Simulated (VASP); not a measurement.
# AlRh3 (P4/mmm) in VASP: further runs

AlRh3 is run at these levels: PBE; tasks: single point.

Everything below comes from runs of VASP 6.6.1. Logs are shortened: lines on timing, memory, paths and dates and some standing lists are left out, and cuts for length are marked.

### 1 The cell of the first run

It takes space group P4/mmm (No. 123, tetragonal). The conventional cell has a = 3.126 Å, b = 3.126 Å, c = 5.802 Å, α = 90.00°, β = 90.00°, γ = 90.00°. Within 3.0 Å of Al (site symmetry 4/mmm) lie 6 Rh at 2.21 to 2.90 Å. Rh (site symmetry 4/mmm) has 6 Rh at 2.21 to 2.90 Å within 3.0 Å. Within 3.0 Å of Rh (site symmetry 4/mmm) lie 4 Rh at 2.21 Å and 2 Al at 2.90 Å. Rh (site symmetry 4/mmm) has 4 Al at 2.21 Å and 2 Rh at 2.90 Å within 3.0 Å.

The cell was generated, and may not be a known phase.

### 2 Single point, PBE

Input file INCAR:

```
PREC = Accurate ; ENCUT = 500
EDIFF = 1E-6 ; ISMEAR = 0
SIGMA = 0.1 ; LREAL = False
LASPH = True ; NELM = 120
ALGO = Normal ; ISIF = 2
LWAVE = False ; LCHARG = False
GGA = PE ; NBANDS = 32
GGA_COMPAT = False
```

Input file KPOINTS:

```
regular mesh
0
Gamma
  6 6 4
```

Input file POSCAR:

```
AlRh3
1.0
    3.1263552700      0.0000000000      0.0000000000
    0.0000000000      3.1263552700      0.0000000000
    0.0000000000      0.0000000000      5.8017748100
Al Rh
1 3
Direct
    0.0000000000      0.0000000000      0.5000000000
    0.5000000000      0.5000000000      0.0000000000
    0.0000000000      0.0000000000      0.0000000000
    0.5000000000      0.5000000000      0.5000000000
```

Potentials or basis: VASP PAW PBE potentials, release 64 (Al, Rh_pv).

The run is started by

```
cat potpaw_PBE.64/Al/POTCAR potpaw_PBE.64/Rh_pv/POTCAR > POTCAR
mpirun -np 1 vasp_std > vasp.out
```

OUTCAR:

```text
PREC = Accurate
   ENCUT = 500
   EDIFF = 1E-6
   ISMEAR = 0
   LREAL = False
   LASPH = True
   NELM = 120
   ISIF = 2
   GGA = PE

 ion  position               nearest neighbor table
   1  0.000  0.000  0.500-   4 2.21   4 2.21   4 2.21   4 2.21   3 2.90   3 2.90
   2  0.500  0.500  0.000-   3 2.21   3 2.21   3 2.21   3 2.21   4 2.90   4 2.90
   3  0.000  0.000  0.000-   2 2.21   2 2.21   2 2.21   2 2.21   1 2.90   1 2.90
   4  0.500  0.500  0.500-   1 2.21   1 2.21   1 2.21   1 2.21   2 2.90   2 2.90

  LATTYP: Found a simple tetragonal cell.
 ALAT       =     3.1263552700
 C/A-ratio  =     1.8557631200

  Lattice vectors:

 A1 = (   3.1263552700,   0.0000000000,   0.0000000000)
 A2 = (   0.0000000000,   3.1263552700,   0.0000000000)
 A3 = (   0.0000000000,   0.0000000000,   5.8017748100)

Analysis of symmetry for initial positions (statically):
=====================================================================
 Subroutine PRICEL returns:
 Original cell was already a primitive cell.

 Routine SETGRP: Setting up the symmetry group for a
 simple tetragonal supercell.

 Subroutine GETGRP returns: Found 16 space group operations
 (whereof 16 operations were pure point group operations)
 out of a pool of 16 trial point group operations.

The static configuration has the point symmetry D_4h.

Analysis of symmetry for dynamics (positions and initial velocities):
=====================================================================
 Subroutine PRICEL returns:
 Original cell was already a primitive cell.

 Routine SETGRP: Setting up the symmetry group for a
 simple tetragonal supercell.

 Subroutine GETGRP returns: Found 16 space group operations
 (whereof 16 operations were pure point group operations)
 out of a pool of 16 trial point group operations.

The dynamic configuration has the point symmetry D_4h.

 Subroutine INISYM returns: Found 16 space group operations
 (whereof 16 operations are pure point group operations),
 and found     1 'primitive' translations

----------------------------------------------------------------------------------------

                                     Primitive cell

  volume of cell :      56.7071

  direct lattice vectors                    reciprocal lattice vectors
     3.126355270  0.000000000  0.000000000     0.319861281  0.000000000  0.000000000
     0.000000000  3.126355270  0.000000000     0.000000000  0.319861281  0.000000000
     0.000000000  0.000000000  5.801774810     0.000000000  0.000000000  0.172361050

  length of vectors
     3.126355270  3.126355270  5.801774810     0.319861281  0.319861281  0.172361050

  position of ions in fractional coordinates (direct lattice)
     0.000000000  0.000000000  0.500000000
     0.500000000  0.500000000  0.000000000
     0.000000000  0.000000000  0.000000000
     0.500000000  0.500000000  0.500000000

  ion indices of the primitive-cell ions
   primitive index   ion index
                 1           1
                 2           2
                 3           3
                 4           4

----------------------------------------------------------------------------------------

 KPOINTS: regular mesh

Automatic generation of k-mesh.
 Grid dimensions read from file:
 generate k-points for:    6    6    4

 Generating k-lattice:

  Cartesian coordinates                     Fractional coordinates (reciprocal lattice)
     0.053310213  0.000000000  0.000000000     0.166666667  0.000000000  0.000000000
     0.000000000  0.053310213  0.000000000     0.000000000  0.166666667  0.000000000
     0.000000000  0.000000000  0.043090263     0.000000000  0.000000000  0.250000000

  Length of vectors
     0.053310213  0.053310213  0.043090263

  Shift w.r.t. Gamma in fractional coordinates (k-lattice)
     0.000000000  0.000000000  0.000000000

 Subroutine IBZKPT returns following result:
 ===========================================

 Found     30 irreducible k-points:

 Following reciprocal coordinates:
            Coordinates               Weight
  0.000000  0.000000  0.000000      1.000000
  0.166667  0.000000  0.000000      4.000000
  0.333333  0.000000  0.000000      4.000000
  0.500000  0.000000  0.000000      2.000000
  0.166667  0.166667  0.000000      4.000000
  0.333333  0.166667  0.000000      8.000000
[... 16 lines left out ...]
  0.333333  0.000000  0.500000      4.000000
  0.500000  0.000000  0.500000      2.000000
 [... further k-points ...]
   k-points           NKPTS =     30   k-points in BZ     NKDIM =     30   number of bands    NBANDS=     32
   number of dos      NEDOS =    301   number of ions     NIONS =      4
   total plane-waves  NPLWV =  24192
   dimension x,y,z NGX =    24 NGY =   24 NGZ =   42
   dimension x,y,z NGXF=    48 NGYF=   48 NGZF=   84
   ions per type =               1   3
   NGX,Y,Z   is equivalent  to a cutoff of  12.76, 12.76, 12.03 a.u.
   NGXF,Y,Z  is equivalent  to a cutoff of  25.52, 25.52, 24.07 a.u.
 SYSTEM =  unknown system
   PREC   = accura    normal or accurate (medium, high low for compatibility)
   ISTART =      0    job   : 0-new  1-cont  2-samecut
   ICHARG =      2    charge: 1-file 2-atom 10-const
   ISPIN  =      1    spin polarized calculation?
   LNONCOLLINEAR =      F non collinear calculations
   LSORBIT =      F    spin-orbit coupling
   LASPH  =      T    aspherical Exc in radial PAW
   ENCUT  =  500.0 eV  36.75 Ry    6.06 a.u.   5.70  5.70 10.58*2*pi/ulx,y,z
   NELM   =    120;   NELMIN=  2; NELMDL= -5     # of ELM steps
   EDIFF  = 0.1E-05   stopping-criterion for ELM
   LREAL  =      F    real-space projection
   EDIFFG = 0.1E-04   stopping-criterion for IOM
   NSW    =      0    number of steps for IOM
   IBRION =     -1    ionic relax: 0-MD 1-quasi-New 2-CG
   NFREE  =      0    steps in history (QN), initial steepest desc. (CG)
   ISIF   =      2    stress and relaxation
   ISYM   =      2    0-nonsym 1-usesym 2-fastsym
   POTIM  = 0.5000    time-step for ionic-motion
   TEBEG  =    0.0;   TEEND  =   0.0 temperature during run
   PSTRESS=    0.0 pullay stress
   NELECT =      48.0000    total number of electrons
   NUPDOWN=      -1.0000    fix difference up-down
   EMIN   =  10.00;   EMAX   =-10.00  energy-range for DOS
   EFERMI =   0.00;   METHOD = LEGACY
   ISMEAR =     0;   SIGMA  =   0.10  broadening in eV -4-tet -1-fermi 0-gaus
   EFERMI_NEDOS =   21; number of points for ismear=-14 and -15
   IALGO  =     38    algorithm
   IMIX   =      4    mixing-type and parameters
     AMIX     =   0.40;   BMIX     =  1.00
     AMIX_MAG =   1.60;   BMIX_MAG =  1.00
  volume/ion in A,a.u.               =      14.18        95.67
  Fermi-wavevector in a.u.,A,eV,Ry     =   1.548612  2.926453 32.629497  2.398200
  Thomas-Fermi vector in A             =   2.653538
   LORBIT       =      0    0 simple, 1 ext, 2 COOP (PROOUT), +10 PAW based schemes
   GGA     = PE    functional components
   LHFCALC =     F    Hartree Fock is set to
   AEXX    =    0.0000 exact exchange contribution
   IVDW    =     0    specifies the selected vdW correction
   LEPSILON=     F    determine dielectric tensor
   LRPA    =     F    only Hartree local field effects (RPA)
 non-spin polarized calculation
 Gauss-broadening in eV      SIGMA  =   0.10
  energy-cutoff  :      500.00
  volume of cell :       56.71
 maximum number of plane-waves:      1460
 NGX is ok and might be reduce to    24
   NGX = 11   NGY = 11   NGZ = 21

 number of electron      48.0000012 magnetization

 Free energy of the ion-electron system (eV)
  ---------------------------------------------------
  ext. energy  EPLUGINS =         0.00000000
  ---------------------------------------------------
  free energy    TOTEN  =       -20.71658552 eV

  energy without entropy =      -20.68810887  energy(sigma->0) =      -20.70234719

 E-fermi :  10.6771     XC(G=0): -12.8031

 val. band max:       10.6703243123   @ k =   0.3333   0.0000   0.5000
 cond. band min:      10.6887837162   @ k =   0.3333   0.3333   0.5000
 fundamental gap:      0.0184594039
 Fermi energy:        10.6771220621

 k-point     1 :       0.0000    0.0000    0.0000
  band No.  band energies     occupation
      1     -37.4731      2.00000
      2     -37.4731      2.00000
      3     -36.2462      2.00000
      4     -35.6735      2.00000
      5     -35.4716      2.00000
      6     -35.4716      2.00000
[... 24 lines left out ...]
     31      21.4179      0.00000
     32      22.7071      0.00000

 k-point     2 :       0.1667    0.0000    0.0000
  band No.  band energies     occupation
      1     -37.3641      2.00000
      2     -37.3500      2.00000
      3     -36.2084      2.00000
      4     -35.7095      2.00000
      5     -35.6233      2.00000
      6     -35.6071      2.00000
[... 24 lines left out ...]
     31      20.5402      0.00000
     32      20.8462      0.00000

 k-point     3 :       0.3333    0.0000    0.0000
  band No.  band energies     occupation
      1     -37.0497      2.00000
      2     -37.0064      2.00000
      3     -36.1077      2.00000
      4     -36.0478      2.00000
      5     -36.0009      2.00000
      6     -35.8069      2.00000
[... 24 lines left out ...]
     31      20.0017      0.00000
     32      21.7039      0.00000

 k-point     4 :       0.5000    0.0000    0.0000
  band No.  band energies     occupation
      1     -36.6070      2.00000
      2     -36.5473      2.00000
      3     -36.5451      2.00000
      4     -36.4850      2.00000
      5     -36.0094      2.00000
      6     -35.9035      2.00000
[... 24 lines left out ...]
     31      20.9703      0.00000
     32      22.5789      0.00000

 k-point     5 :       0.1667    0.1667    0.0000
  band No.  band energies     occupation
      1     -37.5595      2.00000
      2     -36.9482      2.00000
      3     -36.1755      2.00000
      4     -36.0876      2.00000
      5     -35.7401      2.00000
      6     -35.4976      2.00000
[... 584 lines left out ...]
     31      21.3415      0.00000
     32      21.3415      0.00000

 k-point    22 :       0.1667    0.0000    0.5000
  band No.  band energies     occupation
      1     -37.3641      2.00000
      2     -37.3500      2.00000
      3     -36.2042      2.00000
      4     -35.7069      2.00000
      5     -35.6232      2.00000
      6     -35.6070      2.00000
[... 24 lines left out ...]
     31      18.5050      0.00000
     32      22.0917      0.00000

 k-point    23 :       0.3333    0.0000    0.5000
  band No.  band energies     occupation
      1     -37.0497      2.00000
      2     -37.0064      2.00000
      3     -36.1032      2.00000
      4     -36.0478      2.00000
      5     -36.0009      2.00000
      6     -35.8049      2.00000
[... 24 lines left out ...]
     31      20.5313      0.00000
     32      21.6741      0.00000

 k-point    24 :       0.5000    0.0000    0.5000
  band No.  band energies     occupation
      1     -36.6070      2.00000
      2     -36.5473      2.00000
      3     -36.5451      2.00000
      4     -36.4850      2.00000
      5     -36.0027      2.00000
      6     -35.9038      2.00000
[... 24 lines left out ...]
     31      19.9651      0.00000
     32      21.5006      0.00000

 [... further k-points ...]
[... 5 lines left out ...]
  --------------------------------------------------------------------------------------
  -------------------------------------------------------------------------------------
  Total       32.9628647     32.9628647     -3.3499378      0.0000000     -0.0000000      0.0000000
  in kB      931.3180190    931.3180190    -94.6476434      0.0000000     -0.0000000      0.0000000
  external PRESSURE =     589.3294649 kB  Pullay stress =       0.0000000 kB

 VOLUME and BASIS-vectors are now :
 -----------------------------------------------------------------------------
  energy-cutoff  :      500.00
  volume of cell :       56.71
      direct lattice vectors                 reciprocal lattice vectors
     3.126355270  0.000000000  0.000000000     0.319861281  0.000000000  0.000000000
     0.000000000  3.126355270  0.000000000     0.000000000  0.319861281  0.000000000
     0.000000000  0.000000000  5.801774810     0.000000000  0.000000000  0.172361050

 POSITION                                       TOTAL-FORCE (eV/Angst)
 -----------------------------------------------------------------------------------
      0.00000      0.00000      2.90089         0.000000      0.000000      0.000000
      1.56318      1.56318      0.00000         0.000000      0.000000      0.000000
      0.00000      0.00000      0.00000         0.000000      0.000000      0.000000
      1.56318      1.56318      2.90089         0.000000      0.000000      0.000000
 -----------------------------------------------------------------------------------
    total drift:                                0.000000     -0.000000     -0.000000

  FREE ENERGIE OF THE ION-ELECTRON SYSTEM (eV)
  ---------------------------------------------------
  free  energy   TOTEN  =       -20.7165855173 eV

  energy  without entropy=      -20.6881088698  energy(sigma->0) =      -20.70234719
```

It took 42 s on 1 thread of Intel Xeon Platinum 8259CL at 2.50GHz (Skylake/Cascade Lake), shared host; peak memory 0.18 GiB.

What came out:

```
Free energy            : -20.7166 eV
Pressure               : 58.9 GPa
Band gap on the k mesh : zero (bands 24 and 25 overlap by 1.84 eV)
```

Caveat: the stress differs along the axes, from -9 to 93 GPa.

[end of part 1 of 2]
